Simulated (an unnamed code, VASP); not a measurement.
# MnTeSe (1T-MnSeTe monolayer) in two plane-wave programs, part 2 of 2

Wanted: the spread between two codes on one cell, functional and k mesh. Of the first pair: The structure shown is the start of the unnamed-code relaxation below; VASP solves that cell, so the two are compared at the walk's first step.

VASP 6.6.1 and the unnamed code.

So far: Starting point; the unnamed code: relaxation, LDA, DFT+U.

### Step 3. VASP: single point, LDA, DFT+U, start cell, pair 1

Level of this step: LDA, DFT+U (Mn d 2 eV), spin-polarised from a ferromagnetic start; plane waves and PAW (Te, Mn_pv, Se) (VASP).

The same cell, functional (in two slightly different forms), mesh and smearing now go to VASP, with its own data sets.

Lines of VASP's logs that name or quote its potential files are left out.

Input file INCAR:

```
SYSTEM = MnTeSe
PREC = Accurate
ENCUT = 400
EDIFF = 1E-06
NELM = 200
ISMEAR = -1
SIGMA = 0.05
LREAL = .FALSE.
ALGO = Normal
GGA = CA
NBANDS = 22
ISPIN = 2
MAGMOM = -0.15 3.26 -0.1
LDAU = .TRUE.
LDAUTYPE = 2
LDAUL = -1 2 -1
LDAUU = 0 2 0
LDAUJ = 0 0 0
LDAUPRINT = 1
LASPH = .TRUE.
LMAXMIX = 4
LORBIT = 11
LWAVE = .FALSE.
LCHARG = .FALSE.
ISIF = 2
LDIPOL = .TRUE.
IDIPOL = 3
DIPOL = 0.5 0.5 0.501
LVHAR = .TRUE.
GGA_COMPAT = .FALSE.
NELMDL = -8
KPAR = 2
```

Input file POSCAR:

```
MnTeSe
1.0
    3.6372770000      0.0000000000      0.0000000000
   -1.8186380000      3.1499740000      0.0000000000
    0.0000000000      0.0000000000     36.8202570000
Te Mn Se
1 1 1
Direct
    0.6666664305      0.3333332275      0.4603444240
    0.0000000000      0.0000000000      0.5042872189
    0.3333332946      0.6666667725      0.5396555760
```

Input file KPOINTS:

```
Automatic mesh
0
Gamma
12 12 1
0 0 0
```

The projector-augmented-wave data sets are Te, Mn_pv and Se (LDA family, release 64).

On the command line:

```bash
$ mpirun -np 2 vasp_std
```

Numbers of over 12 decimals in the logs are rounded to 6 here.

The program printed:

```text
[banner, memory and clock lines left out]
running    2 mpi-ranks, on    1 nodes
 distrk:  each k-point on    1 cores,    2 groups
 distr:  one band on    1 cores,    1 groups

 POSCAR found type information on POSCAR TeMnSe
 POSCAR found :  3 types and       3 ions
 LDA part: xc-table for (Slater(with rela. corr.)+CA(PZ))
 , standard interpolation
 POSCAR, INCAR and KPOINTS ok, starting setup
 FFT: planning ... GRIDC
 FFT: planning ... GRID_SOFT
 FFT: planning ... GRID
 WAVECAR not read
 entering main loop
       N       E                     dE             d eps       ncg     rms          rms(c)
DAV:   1     0.124349283693E+03    0.12435E+03   -0.95748E+03  2096   0.634E+02
DAV:   2    -0.669700501616E+01   -0.13105E+03   -0.12686E+03  2312   0.181E+02
DAV:   3    -0.181589530309E+02   -0.11462E+02   -0.11312E+02  2108   0.499E+01
DAV:   4    -0.185003143364E+02   -0.34136E+00   -0.34120E+00  2288   0.967E+00
DAV:   5    -0.185067086173E+02   -0.63943E-02   -0.63940E-02  2336   0.116E+00
DAV:   6    -0.185067979341E+02   -0.89317E-04   -0.89316E-04  2366   0.128E-01
DAV:   7    -0.185067999754E+02   -0.20413E-05   -0.20412E-05  2350   0.178E-02
DAV:   8    -0.185068000280E+02   -0.52575E-07   -0.52646E-07  1626   0.253E-03    0.153E+01
DAV:   9    -0.236230232272E+02   -0.51162E+01   -0.90519E+01  1900   0.619E+01    0.358E+01
DAV:  10    -0.167255361550E+02    0.68975E+01   -0.45073E+01  1936   0.470E+01    0.669E+00
DAV:  11    -0.170054111616E+02   -0.27988E+00   -0.14649E+00  2064   0.626E+00    0.396E+00
DAV:  12    -0.169686299198E+02    0.36781E-01   -0.76692E-01  1954   0.570E+00    0.188E+00
DAV:  13    -0.169841766504E+02   -0.15547E-01   -0.82874E-02  2114   0.153E+00    0.120E+00
DAV:  14    -0.169816830826E+02    0.24936E-02   -0.35264E-02  2054   0.134E+00    0.825E-01
[...]
DAV:  29    -0.169897932952E+02   -0.22034E-04   -0.19018E-06  1686   0.312E-03    0.285E-03
DAV:  30    -0.169897978097E+02   -0.45146E-05   -0.12765E-07  1536   0.185E-03    0.169E-03
DAV:  31    -0.169898023568E+02   -0.45471E-05   -0.68334E-08  1312   0.138E-03    0.816E-04
DAV:  32    -0.169898056236E+02   -0.32668E-05   -0.56518E-08  1366   0.884E-04    0.353E-04
DAV:  33    -0.169898066946E+02   -0.10709E-05   -0.97212E-09  1376   0.316E-04    0.214E-04
DAV:  34    -0.169898081409E+02   -0.14463E-05   -0.19348E-08  1340   0.278E-04    0.112E-04
DAV:  35    -0.169898091441E+02   -0.10032E-05   -0.21523E-08  1402   0.262E-04    0.830E-05
DAV:  36    -0.169898094758E+02   -0.33171E-06   -0.55605E-09  1340   0.173E-04
   1 F= -.16989809E+02 E0= -.16984836E+02  d E =-.994749E-02  mag=     3.0900
```

From OUTCAR (step 3):

```text
ion  position               nearest neighbor table
   1  0.667  0.333  0.460-   2 2.65   2 2.65   2 2.65
   2  0.000  0.000  0.504-   3 2.47   3 2.47   3 2.47   1 2.65   1 2.65   1 2.65
   3  0.333  0.667  0.540-   2 2.47   2 2.47   2 2.47

  LATTYP: Found a hexagonal cell.
 ALAT       =     3.6372770000
 C/A-ratio  =    10.1230280234

 Subroutine GETGRP returns: Found  6 space group operations
 (whereof  6 operations were pure point group operations)

The static configuration has the point symmetry C_3v.

 Found     19 irreducible k-points:

   k-points           NKPTS =     19   k-points in BZ     NKDIM =     19   number of bands    NBANDS=     22

   dimension x,y,z NGX =    24 NGY =   24 NGZ =  240
   dimension x,y,z NGXF=    48 NGYF=   48 NGZF=  480

   ENCUT  =  400.0 eV  29.40 Ry    5.42 a.u.   5.93  5.93 60.04*2*pi/ulx,y,z

   NELECT =      25.0000    total number of electrons

 k-points in reciprocal lattice and weights: Automatic mesh
   0.00000000  0.00000000  0.00000000       0.007
   0.08333333  0.00000000  0.00000000       0.042
   0.16666667  0.00000000  0.00000000       0.042
   0.25000000  0.00000000  0.00000000       0.042
   0.33333333  0.00000000  0.00000000       0.042
   0.41666667  0.00000000  0.00000000       0.042
   0.50000000  0.00000000  0.00000000       0.021
   0.08333333  0.08333333  0.00000000       0.042
   0.16666667  0.08333333  0.00000000       0.083
[...]
0.33333333  0.25000000  0.00000000       0.083
   0.33333333  0.33333333  0.00000000       0.014

atom =   2  type =  2  l = 2

 onsite density matrix

spin component  1

  0.8536 -0.0000 -0.0000  0.0923  0.0000
 -0.0000  0.7665 -0.0000  0.0000  0.0923
 -0.0000 -0.0000  0.9116 -0.0000 -0.0000
  0.0923  0.0000 -0.0000  0.7665  0.0000
  0.0000  0.0923 -0.0000  0.0000  0.8536

spin component  2

  0.1461  0.0000 -0.0000 -0.1085  0.0000
  0.0000  0.2568  0.0000  0.0000 -0.1085
 -0.0000  0.0000  0.0672  0.0000 -0.0000
 -0.1085  0.0000  0.0000  0.2568 -0.0000
  0.0000 -0.1085 -0.0000 -0.0000  0.1461

 occupancies and eigenvectors

  o =  0.0672  v =  0.0000  0.0000  0.0000  0.0000  0.0000  0.0000  0.0000  1.0000  0.0000  0.0000      0.0000  0.0000  0.0000  0.0000  0.0000  0.0000  0.0000  0.0000  0.0000  0.0000
  o =  0.0797  v =  0.0000  0.0000  0.0000  0.0000  0.0000 -0.4297  0.4512  0.0000 -0.2633  0.7365      0.0000  0.0000  0.0000  0.0000  0.0000  0.0000  0.0000  0.0000  0.0000  0.0000
  o =  0.0797  v =  0.0000  0.0000  0.0000  0.0000  0.0000  0.7365  0.2633 -0.0000  0.4512  0.4297      0.0000  0.0000  0.0000  0.0000  0.0000  0.0000  0.0000  0.0000  0.0000  0.0000
  o =  0.3232  v =  0.0000  0.0000  0.0000  0.0000  0.0000  0.2633  0.7365 -0.0000 -0.4297 -0.4512      0.0000  0.0000  0.0000  0.0000  0.0000  0.0000  0.0000  0.0000  0.0000  0.0000
  o =  0.3232  v =  0.0000  0.0000  0.0000  0.0000  0.0000 -0.4512  0.4297  0.0000  0.7365 -0.2633      0.0000  0.0000  0.0000  0.0000  0.0000  0.0000  0.0000  0.0000  0.0000  0.0000
  o =  0.7079  v =  0.2698  0.7295  0.0000 -0.4257 -0.4624  0.0000  0.0000  0.0000  0.0000  0.0000      0.0000  0.0000  0.0000  0.0000  0.0000  0.0000  0.0000  0.0000  0.0000  0.0000
  o =  0.7079  v = -0.4624  0.4257 -0.0000  0.7295 -0.2698  0.0000  0.0000  0.0000  0.0000  0.0000      0.0000  0.0000  0.0000  0.0000  0.0000  0.0000  0.0000  0.0000  0.0000  0.0000
  o =  0.9116  v = -0.0002 -0.0001 -1.0000 -0.0001 -0.0001  0.0000  0.0000  0.0000  0.0000  0.0000      0.0000  0.0000  0.0000  0.0000  0.0000  0.0000  0.0000  0.0000  0.0000  0.0000
  o =  0.9122  v =  0.4257 -0.4624 -0.0000  0.2698 -0.7295  0.0000  0.0000  0.0000  0.0000  0.0000      0.0000  0.0000  0.0000  0.0000  0.0000  0.0000  0.0000  0.0000  0.0000  0.0000
  o =  0.9122  v =  0.7295  0.2698 -0.0003  0.4624  0.4257  0.0000  0.0000  0.0000  0.0000  0.0000      0.0000  0.0000  0.0000  0.0000  0.0000  0.0000  0.0000  0.0000  0.0000  0.0000

 dipolmoment           0.000000      0.000000      0.037923 electrons x Angstroem

 average (electrostatic) potential at core
       1 -98.5946       2 -79.2474       3 -67.7174

 E-fermi :  -3.3692

 spin component 1
 k-point     1 :       0.0000    0.0000    0.0000
  band No.  band energies     occupation
    ...
      8      -7.6938      1.00000
      9      -6.7764      1.00000
     10      -6.7764      1.00000
     11      -6.0779      1.00000
     12      -4.4364      1.00000
     13      -2.9277      0.00015
     14      -2.9277      0.00015
     15      -1.3889      0.00000
     16      -1.3889      0.00000
     17       0.6044      0.00000
    ...

 k-point     2 :       0.0833    0.0000    0.0000
  band No.  band energies     occupation
    ...
      9      -6.8143      1.00000
     10      -6.8076      1.00000
     11      -6.0769      1.00000
     12      -4.3532      1.00000
     13      -3.3745      0.52657
     14      -3.0529      0.00179
     15      -1.9442      0.00000
     16      -1.4799      0.00000
     17       0.7937      0.00000
     18       1.6166      0.00000
    ...

 k-point     3 :       0.1667    0.0000    0.0000
  band No.  band energies     occupation
    ...
     10      -6.8835      1.00000
     11      -6.1314      1.00000
     12      -4.4575      1.00000
     13      -3.9878      1.00000
     14      -3.4056      0.67435
     15      -2.9248      0.00014
     16      -1.6623      0.00000
     17       1.1623      0.00000
     18       1.9060      0.00000
     19       2.0471      0.00000
    ...

 k-point     4 :       0.2500    0.0000    0.0000
  band No.  band energies     occupation
    ...
     10      -6.9417      1.00000
     11      -6.2781      1.00000
     12      -5.1697      1.00000
     13      -4.3402      1.00000
     14      -3.8986      0.99997
     15      -3.2443      0.07612
     16      -1.8242      0.00000
     17       1.4825      0.00000
     18       1.8086      0.00000
     19       2.3357      0.00000
    ...

 k-point     5 :       0.3333    0.0000    0.0000
  band No.  band energies     occupation
    ...
     10      -6.8697      1.00000
     11      -6.3525      1.00000
     12      -5.7698      1.00000
     13      -4.9056      1.00000
     14      -4.4117      1.00000
     15      -2.9268      0.00014
     16      -1.9375      0.00000
     17       0.9822      0.00000
     18       1.9927      0.00000
     19       2.4910      0.00000
    ...

 k-point     6 :       0.4167    0.0000    0.0000
  band No.  band energies     occupation
    ...
     10      -6.6911      1.00000
     11      -6.2939      1.00000
     12      -6.2305      1.00000
     13      -5.2139      1.00000
     14      -4.8283      1.00000
     15      -2.6621      0.00000
     16      -2.0038      0.00000
     17       0.5738      0.00000
     18       1.9209      0.00000
     19       2.5163      0.00000
    ...

  Total       -1.1453852     -1.1453850     -0.2000891     -0.0000002      0.0000000      0.0000000
  in kB       -4.3500274     -4.3500266     -0.7599130     -0.0000007      0.0000000      0.0000000
  external PRESSURE =      -3.1533223 kB  Pullay stress =       0.0000000 kB

  energy-cutoff  :      400.00
  volume of cell :      421.86
      direct lattice vectors                 reciprocal lattice vectors
     3.637277000  0.000000000  0.000000000     0.274930944  0.158731425  0.000000000
    -1.818638000  3.149974000  0.000000000     0.000000000  0.317462938  0.000000000
     0.000000000  0.000000000 36.820257000     0.000000000  0.000000000  0.027158963

 POSITION                                       TOTAL-FORCE (eV/Angst)
 -----------------------------------------------------------------------------------
      1.81864      1.04999     16.95000         0.000000     -0.000000     -0.084642
      0.00000      0.00000     18.56799        -0.000000      0.000000      0.249658
     -0.00000      2.09998     19.87026        -0.000000     -0.000000     -0.165017
 -----------------------------------------------------------------------------------
    total drift:                                0.000282     -0.000018     -0.001583

  FREE ENERGIE OF THE ION-ELECTRON SYSTEM (eV)
  ---------------------------------------------------
  free  energy   TOTEN  =       -16.9898094758 eV

  energy  without entropy=      -16.9798619872  energy(sigma->0) =      -16.98483573

 vacuum level on the upper side and lower side of the slab         2.106         1.507

 total charge
# of ion       s       p       d       tot
------------------------------------------
    1        1.398   1.965   0.044   3.407
    2        0.307   6.303   4.999  11.610
    3        1.477   2.318   0.036   3.831
--------------------------------------------------
tot          3.183  10.586   5.079  18.848

 magnetization (x)
# of ion       s       p       d       tot
------------------------------------------
    1        0.000  -0.176   0.003  -0.173
    2        0.032   0.038   3.273   3.343
    3        0.003  -0.112   0.007  -0.103
--------------------------------------------------
tot          0.035  -0.250   3.283   3.068

[... 6 further parts left out ...]
```

The cell holds one magnetic atom, so no antiferromagnetic order fits into it.

### Step 4. Comparison

Known differences besides the potentials themselves: VASP starts from the moments at which the unnamed code ended; U acts on the PAW sphere in VASP and on atomic orbitals in the unnamed code, so only states and trends compare; the two LDA forms differ slightly; the unnamed code cuts the interaction across the vacuum, VASP repeats the sheet with a dipole correction (LDIPOL); the data sets hold 47 valence electrons in the unnamed code (on its PAW soft_1 files) and 25 in VASP; the cutoff is 420 eV in the unnamed code and 400 eV in VASP; VASP's log shows a relativistic correction to its local exchange, the unnamed code's none. Total energies have different zeros and are not compared.

Forces (eV/Å; atoms numbered as in POSCAR):

| atom | unnamed code x, y, z | VASP x, y, z |
| --- | --- | --- |
| Te1 | 0.000, 0.000, -0.118 | 0.000, 0.000, -0.085 |
| Mn2 | 0.000, 0.000, 0.235 | 0.000, 0.000, 0.250 |
| Se3 | 0.000, 0.000, -0.118 | 0.000, 0.000, -0.165 |

The forces differ by 20 meV/Å r.m.s., which is 19.2 % of the r.m.s. force of 0.104 eV/Å (both taken over all components). Moments aren't recorded for both runs of this pair, so they may hold unlike magnetic states. Where the cell holds vacuum, a pressure given here is an average over it and none of the material.

### Step 5. Further runs

Further runs change the set-up of one program: the unnamed code's method, potentials or start, or VASP's data sets, cutoff or form of LDA. The table gives that difference for each run.

| run | r.m.s. force difference (meV/Å) |
| --- | --- |
| as above | 20 |
| VASP with the data sets Te, Mn_sv and Se_sv_GW and a cutoff of 620 eV | 39 |

### Step 6. The unnamed code: relaxation, LDA, DFT+U

This run makes the geometry at which the two programs are then compared.

The structure compared here is the end of the unnamed-code relaxation.

This is the run of step 2 again, met here at its other cell.

### Step 7. VASP: single point, LDA, DFT+U, relaxed cell, pair 2

The same cell, functional (in two slightly different forms), mesh and smearing now go to VASP, with its own data sets.

INCAR is that of step 3.

Input file POSCAR:

```
MnTeSe
1.0
    3.5474661353      0.0000000000      0.0000000000
   -1.7737330676      3.0721957922      0.0000000000
    0.0000000000      0.0000000000     36.8202573317
Te Mn Se
1 1 1
Direct
    0.6666666667      0.3333333333      0.4586834208
    0.0000000000      0.0000000000      0.5046941010
    0.3333333333      0.6666666667      0.5409096821
```

KPOINTS is that of step 3.

On the command line:

```bash
$ mpirun -np 2 vasp_std
```

The program printed:

```text
[... set-up lines as in an earlier step ...]
 entering main loop
       N       E                     dE             d eps       ncg     rms          rms(c)
DAV:   1     0.129962386478E+03    0.12996E+03   -0.96259E+03  2048   0.641E+02
DAV:   2    -0.636716922118E+01   -0.13633E+03   -0.13170E+03  2308   0.183E+02
DAV:   3    -0.180639089744E+02   -0.11697E+02   -0.11516E+02  2114   0.514E+01
DAV:   4    -0.184108172216E+02   -0.34691E+00   -0.34660E+00  2304   0.984E+00
[...]
DAV:  33    -0.170208796623E+02   -0.10865E-05   -0.11145E-08  1424   0.437E-04    0.229E-04
DAV:  34    -0.170208808784E+02   -0.12161E-05   -0.13514E-08  1346   0.269E-04    0.126E-04
DAV:  35    -0.170208817211E+02   -0.84272E-06   -0.15326E-08  1364   0.242E-04
   1 F= -.17020882E+02 E0= -.17015721E+02  d E =-.103216E-01  mag=     3.1085
```

OUTCAR, selected parts (step 7):

```text
  Total       -0.3597202     -0.3597202     -0.2472602     -0.0000000      0.0000000     -0.0000000
  in kB       -1.4362214     -1.4362214     -0.9872127     -0.0000000      0.0000000     -0.0000000
  external PRESSURE =      -1.2865519 kB  Pullay stress =       0.0000000 kB

 POSITION                                       TOTAL-FORCE (eV/Angst)
 -----------------------------------------------------------------------------------
      1.77373      1.02407     16.88884         0.000000      0.000000      0.029861
      0.00000      0.00000     18.58297        -0.000000      0.000000      0.024753
     -0.00000      2.04813     19.91643        -0.000000     -0.000000     -0.054614
 -----------------------------------------------------------------------------------
    total drift:                               -0.000000      0.000000     -0.001247

  FREE ENERGIE OF THE ION-ELECTRON SYSTEM (eV)
  ---------------------------------------------------
  free  energy   TOTEN  =       -17.0208817211 eV

  energy  without entropy=      -17.0105601025  energy(sigma->0) =      -17.01572091

 magnetization (x)
# of ion       s       p       d       tot
------------------------------------------
    1        0.000  -0.158   0.003  -0.155
    2        0.031   0.035   3.249   3.315
    3        0.003  -0.107   0.007  -0.096
--------------------------------------------------
tot          0.034  -0.230   3.259   3.063

[... 1 part as in an earlier step ...]

[... 2 further parts left out ...]
[key lines of the parts left out:]
E-fermi :  -3.1699
```

### Step 8. Comparison

What differs besides the data sets and the points named for the pairs above, as far as they apply: the data sets hold 47 valence electrons in the unnamed code (on its PAW soft_1 files) and 25 in VASP; site moments are counted in spheres of each program's own size. Total energies have different zeros and are not compared.

The two programs side by side:

| quantity | unnamed code | VASP | difference |
| --- | --- | --- | --- |
| total moment (μB) | 3.12 | 3.11 | +0.01 |
| moment on Mn2 (μB) | 3.26 | 3.31 | -0.05 |
| moment on Te1 (μB) | -0.15 | -0.15 | +0.01 |
| moment on Se3 (μB) | -0.10 | -0.10 | -0.01 |

Forces (eV/Å; atoms numbered as in POSCAR):

| atom | unnamed code x, y, z | VASP x, y, z |
| --- | --- | --- |
| Te1 | 0.000, 0.000, -0.001 | 0.000, 0.000, 0.030 |
| Mn2 | 0.000, 0.000, 0.000 | 0.000, 0.000, 0.025 |
| Se3 | 0.000, 0.000, 0.001 | 0.000, 0.000, -0.055 |

The forces differ by 23 meV/Å r.m.s., where the r.m.s. force is 0.000 eV/Å in the unnamed code and 0.022 eV/Å in VASP: the atoms lie near their places of rest in the unnamed code, so a percentage would say little (all taken over all components). Where the cell holds vacuum, a pressure given here is an average over it and none of the material.

### Step 9. Results

```json
{
 "r.m.s. force difference (single point, LDA, DFT+U, start cell, pair 1)": "20 meV/Å",
 "difference in total moment (single point, LDA, DFT+U, relaxed cell, pair 2)": "0.013 μB",
 "r.m.s. force difference (single point, LDA, DFT+U, relaxed cell, pair 2)": "23 meV/Å"
}
```

The r.m.s. force difference is 23 meV/Å (single point, LDA, DFT+U, relaxed cell, pair 2). The data sets hold unlike numbers of valence electrons (47 in the unnamed code and 25 in VASP), so part of the differences may come from the potentials. Single point, LDA, DFT+U, start cell, pair 1, VASP with the data sets Te, Mn_sv and Se_sv_GW and a cutoff of 620 eV: r.m.s. force difference goes from 20 to 39 meV/Å. By the marks of this series, far apart in the single point, LDA, DFT+U, relaxed cell, pair 2 pair: the r.m.s. force difference, 23 meV/Å. What causes the difference of the single point, LDA, DFT+U, relaxed cell, pair 2 pair stays open here. How closely two codes agree says nothing of how well the functional describes the real material.

[Lines on the potential files, build, host, timing and source positions are cut from VASP's logs without a mark.]

[Logs are printed without paths, hosts, clocks, repeated set-up lines and the standing remarks that a program may print on its own settings, such as how far it seeks lower states.]

[Hosts, paths, dates, database ids (printed as entryN), source tags and the programs' standing remarks are cut or masked in the printed files.]

[VASP runs that did not converge can be left out without a line of their own.]
